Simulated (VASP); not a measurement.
# CdTe (F-43m) in VASP: a series of runs, part 2 of 2

VASP 6.6.1. Earlier steps stand in the parts before.

## 3. Relaxation of cell and atoms, r2SCAN

This run uses another cell than the first one, of 34.04 Å³/atom, 0.964 times its volume.

The input, POSCAR:

```
CdTe
1.0
    0.0000000000      3.2410000000      3.2410000000
    3.2410000000      0.0000000000      3.2410000000
    3.2410000000      3.2410000000      0.0000000000
Cd Te
1 1
Direct
    0.0000000000      0.0000000000      0.0000000000
    0.2500000000      0.2500000000      0.2500000000
```

The input, INCAR.step1:

```
PREC     = Accurate       # precision mode
ENCUT    = 600            # plane-wave cutoff, eV
ISMEAR   = 0              # smearing method
SIGMA    = 0.02           # smearing width, eV
LREAL    = F              # projectors in reciprocal space
LASPH    = T              # aspherical terms in the spheres
NELM     = 100            # most SCF steps
GGA      = PE             # functional
ALGO     = Normal         # electronic algorithm
EDIFF    = 1E-4           # SCF threshold, eV
LWAVE    = T              # write WAVECAR
LCHARG   = F              # write CHGCAR
```

The input, INCAR.step2:

```
PREC     = Accurate       # precision mode
ENCUT    = 600            # plane-wave cutoff, eV
EDIFF    = 1E-6           # SCF threshold, eV
ISMEAR   = 0              # smearing method
SIGMA    = 0.02           # smearing width, eV
LREAL    = F              # projectors in reciprocal space
LASPH    = T              # aspherical terms in the spheres
NELM     = 100            # most SCF steps
ALGO     = Normal         # electronic algorithm
ISIF     = 3              # what is computed and relaxed
LWAVE    = F              # write WAVECAR
LCHARG   = F              # write CHGCAR
METAGGA  = R2SCAN         # meta-GGA
LMIXTAU  = T            
IBRION   = 2              # ionic algorithm
NSW      = 100            # ionic steps
EDIFFG   = -0.005         # ionic threshold
ISTART   = 1
```

The input, KPOINTS:

```
Automatic mesh
0
Gamma
  6 6 6
```

Potentials or basis: VASP PAW PBE potentials, release 64 (Cd, Te).

Launch:

```sh
$ cat potpaw_PBE.64/Cd/POTCAR potpaw_PBE.64/Te/POTCAR > POTCAR
$ cp INCAR.step1 INCAR
$ mpirun -np 1 vasp_std > vasp.out
$ cp INCAR.step2 INCAR
$ mpirun -np 1 vasp_std > vasp.out
```

OUTCAR:

```text
PREC = Accurate
   ENCUT = 600
   EDIFF = 1E-6
   ISMEAR = 0
   LREAL = F
   LASPH = T
   NELM = 100
   ISIF = 3
   METAGGA = R2SCAN
   IBRION = 2
   NSW = 100
   EDIFFG = -0.005
   ISTART = 1

 ion  position               nearest neighbor table
   1  0.000  0.000  0.000-   2 2.81   2 2.81   2 2.81   2 2.81
   2  0.250  0.250  0.250-   1 2.81   1 2.81   1 2.81   1 2.81

  LATTYP: Found a face centered cubic cell.
 ALAT       =     6.4820000000

  Lattice vectors:

 A1 = (   0.0000000000,   3.2410000000,   3.2410000000)
 A2 = (   3.2410000000,   0.0000000000,   3.2410000000)
 A3 = (   3.2410000000,   3.2410000000,   0.0000000000)

Analysis of symmetry for initial positions (statically):
=====================================================================
 Subroutine PRICEL returns:
 Original cell was already a primitive cell.

 Routine SETGRP: Setting up the symmetry group for a
 face centered cubic supercell.

 Subroutine GETGRP returns: Found 24 space group operations
 (whereof 24 operations were pure point group operations)
[... 148 lines left out ...]

 number of electron      17.9999998 magnetization

 Free energy of the ion-electron system (eV)
  ---------------------------------------------------
  ext. energy  EPLUGINS =         0.00000000
  ---------------------------------------------------
  free energy    TOTEN  =       -46.62874706 eV

  energy without entropy =      -46.62874706  energy(sigma->0) =      -46.62874706

------------------------ aborting loop because EDIFF is reached ----------------------------------------

  FORCE on cell =-STRESS in cart. coord.  units (eV):
  Direction    XX          YY          ZZ          XY          YZ          ZX
  --------------------------------------------------------------------------------------
  -------------------------------------------------------------------------------------
  Total        0.6917624      0.6917624      0.6917624      0.0000000      0.0000000     -0.0000000
  in kB       16.2779780     16.2779780     16.2779780      0.0000000      0.0000000     -0.0000000
  external PRESSURE =      16.2779780 kB  Pullay stress =       0.0000000 kB
[... 59 lines left out ...]
--------------------------------------- Ionic step        3  -------------------------------------------

 number of electron      17.9999999 magnetization

 Free energy of the ion-electron system (eV)
  ---------------------------------------------------
  ext. energy  EPLUGINS =         0.00000000
  ---------------------------------------------------
  free energy    TOTEN  =       -46.64108620 eV

  energy without entropy =      -46.64108620  energy(sigma->0) =      -46.64108620

 E-fermi :   1.8672     XC(G=0):  -8.9323

 val. band max:        1.7718018559   @ k =   0.0000   0.0000   0.0000
 cond. band min:       2.9229376550   @ k =   0.0000   0.0000   0.0000
 fundamental gap:      1.1511357991
 Fermi energy:         1.8671610426

 k-point     1 :       0.0000    0.0000    0.0000
  band No.  band energies     occupation
      1      -9.5421      2.00000
      2      -6.6733      2.00000
      3      -6.6733      2.00000
      4      -6.6733      2.00000
      5      -6.4174      2.00000
      6      -6.4174      2.00000
      7       1.7718      2.00000
      8       1.7718      2.00000
      9       1.7718      2.00000
     10       2.9229      0.00000
     11       6.8259      0.00000
     12       6.8259      0.00000
     13       6.8259      0.00000
[... 267 lines left out ...]
  FREE ENERGIE OF THE ION-ELECTRON SYSTEM (eV)
  ---------------------------------------------------
  free  energy   TOTEN  =       -46.6410861987 eV

  energy  without entropy=      -46.6410861987  energy(sigma->0) =      -46.64108620

 reached required accuracy - stopping structural energy minimisation
```

OUTCAR.step1:

```text
PREC = Accurate
   ENCUT = 600
   ISMEAR = 0
   LREAL = F
   LASPH = T
[... 466 lines left out ...]
 -----------------------------------------------------------------------------------
      0.00000      0.00000      0.00000         0.000000      0.000000      0.000000
      1.62050      1.62050      1.62050        -0.000000     -0.000000     -0.000000
 -----------------------------------------------------------------------------------
    total drift:                               -0.000000     -0.000000     -0.000000

  FREE ENERGIE OF THE ION-ELECTRON SYSTEM (eV)
  ---------------------------------------------------
  free  energy   TOTEN  =        -4.7701981321 eV

  energy  without entropy=       -4.7701981321  energy(sigma->0) =       -4.77019813
```

OSZICAR.step1:

```text
N       E                     dE             d eps       ncg     rms          rms(c)
DAV:   1     0.112894819724E+03    0.11289E+03   -0.91192E+03   416   0.135E+03
DAV:   2    -0.388381323844E+00   -0.11328E+03   -0.10828E+03   441   0.294E+02
DAV:   3    -0.495714775681E+01   -0.45688E+01   -0.45597E+01   511   0.612E+01
DAV:   4    -0.500089394075E+01   -0.43746E-01   -0.43739E-01   576   0.525E+00
DAV:   5    -0.500113951121E+01   -0.24557E-03   -0.24557E-03   491   0.330E-01    0.560E+00
DAV:   6    -0.478449529689E+01    0.21664E+00   -0.46174E-01   481   0.906E+00    0.457E+00
DAV:   7    -0.476901812692E+01    0.15477E-01   -0.12142E-01   476   0.259E+00    0.176E+00
DAV:   8    -0.476979320232E+01   -0.77508E-03   -0.10875E-02   441   0.146E+00    0.517E-01
DAV:   9    -0.477012979098E+01   -0.33659E-03   -0.95987E-04   481   0.372E-01    0.123E-01
DAV:  10    -0.477019813205E+01   -0.68341E-04   -0.12245E-04   323   0.119E-01
   1 F= -.47701981E+01 E0= -.47701981E+01  d E =-.272977E-15
```

Wall time 7.7 min (1 thread of AMD EPYC 7R43 (Zen 3), shared host); peak memory 0.23 GiB.

Results:

```yaml
Free_energy: -46.6411 eV
Relaxed_volume: 35.31 Å³/atom
Relaxed_cell: a = 4.640 Å, b = 4.640 Å, c = 4.640 Å, α = 60.00°, β = 60.00°, γ = 60.00°
Space_group_after_relaxing_to_0.05_Å: F-43m (No. 216)
Energy_gained_by_relaxing: 6.2 meV/atom
Ionic_steps: 3
Pressure_after_relaxing: 0.0 GPa
Band_gap_on_the_k_mesh: 1.15 eV, direct
```

Step by step:
```tsv
step	energy change (eV)	largest force (eV/Å)	pressure (GPa)	volume (Å³)
1	0.0000	0.0000	1.63	68.09
2	-0.0109	0.0000	-0.51	71.55
3	-0.0123	0.0000	0.01	70.62
```

Final structure:
```yaml
crystal:
  lattice:
    - [0.00000, 3.28065, 3.28065]
    - [3.28065, 0.00000, 3.28065]
    - [3.28065, 3.28065, 0.00000]
  atoms:
    - { symbol: Cd, position: [0.00000, 0.00000, 0.00000] }
    - { symbol: Te, position: [0.25000, 0.25000, 0.25000] }
```

Levels at points of the mesh, in eV from the valence-band top:
| k point | band 6 | band 7 | band 8 | band 9 | band 10 | band 11 | band 12 | band 13 |
| --- | --- | --- | --- | --- | --- | --- | --- | --- |
| (0.00, 0.00, 0.00) | -8.19 | 0.00 | 0.00 | 0.00 | 1.15 | 5.05 | 5.05 | 5.05 |
| (0.50, 0.00, 0.00) | -7.84 | -4.28 | -0.74 | -0.74 | 2.19 | 5.60 | 5.60 | 7.38 |
| (0.50, 0.50, 0.00) | -7.70 | -4.17 | -1.79 | -1.79 | 2.96 | 2.99 | 9.25 | 9.62 |

Caveat: the PAW data sets were made with another functional, which shifts forces and pressure a little; spin-orbit coupling is left out, which moves the levels of the heavy elements.

## 4. Single point, r2SCAN, non-collinear spin, zero start, spin-orbit coupling

The input, POSCAR:

```
CdTe
1.0
    0.0000000000      3.2796291466      3.2796291466
    3.2796291466      0.0000000000      3.2796291466
    3.2796291466      3.2796291466      0.0000000000
Cd Te
1 1
Direct
    0.0000000000      0.0000000000      0.0000000000
    0.2500000000      0.2500000000      0.2500000000
```

The input, INCAR.step1:

```
ALGO = Normal ; EDIFF = 1E-4
ENCUT = 520 ; GGA = PE
GGA_COMPAT = False ; ISMEAR = 0
LASPH = True ; LCHARG = False
LREAL = False ; LSORBIT = True
LWAVE = True ; MAGMOM = 0 0 0 0 0 0
NBANDS = 30 ; NELM = 150
PREC = Accurate ; SIGMA = 0.01
```

The input, INCAR.step2:

```
ALGO = Normal ; EDIFF = 1E-6
ENCUT = 520 ; GGA_COMPAT = False
ISIF = 2 ; ISMEAR = 0
ISTART = 1 ; LASPH = True
LCHARG = True ; LMIXTAU = True
LORBIT = 11 ; LORBMOM = True
LREAL = False ; LSORBIT = True
LVHAR = True ; LWAVE = False
MAGMOM = 0 0 0 0 0 0 ; METAGGA = R2SCAN
NBANDS = 30 ; NELM = 150
PREC = Accurate ; SIGMA = 0.01
```

The input, KPOINTS:

```
k-points
0
Gamma
  6 6 6
```

Launch:

```sh
$ cat potpaw_PBE.64/Cd/POTCAR potpaw_PBE.64/Te/POTCAR > POTCAR
$ cp INCAR.step1 INCAR
$ mpirun -np 1 vasp_ncl > vasp.out
$ cp INCAR.step2 INCAR
$ mpirun -np 1 vasp_ncl > vasp.out
```

Run time: 16 min. Hardware: 1 thread of AMD EPYC 7R43 (Zen 3), shared host; peak memory 0.45 GiB.

It converged, with:

| Item | Value |
| --- | --- |
| Free energy | -46.7593 eV |
| Pressure | 0.1 GPa |
| Net moment | 0.00 μB per cell |
| Valence electrons inside the program's atomic spheres | Cd 10.29; Te 3.46 |

Moments on the atoms (μB; x, y, z):
```
Cd  0.00 0.00 0.00
Te  0.00 0.00 0.00
```

Caveat: the PAW data sets were made with another functional, which shifts forces and pressure a little.

## 5. Summary

| task | spin | cell | cutoff (eV) | smearing | gap on the mesh (eV) | pressure (GPa) |
| --- | --- | --- | --- | --- | --- | --- |
| single point | off | a = 4.640 Å, angles 60.0°, 2 atoms | 520 | gaussian 0.02 eV | 1.15 | 0.0 |
| relaxation of cell and atoms | off | relaxed from a = 4.583 Å, angles 60.0°, 2 atoms | 600 | gaussian 0.02 eV | 1.15 | 0.0 |
| single point | non-collinear, zero start, SOC | a = 4.638 Å, angles 60.0°, 2 atoms | 520 | gaussian 0.01 eV | - | 0.1 |

Alike in all rows: level r2SCAN; potentials or basis VASP PAW PBE potentials, release 64 (Cd, Te); k mesh 6 × 6 × 6.

Caveats: the PAW data sets were made with another functional, which shifts forces and pressure a little; spin-orbit coupling is left out, which moves the levels of the heavy elements (some runs).

Total energies depend on the potentials used, so only differences within one code and one set of settings carry meaning.
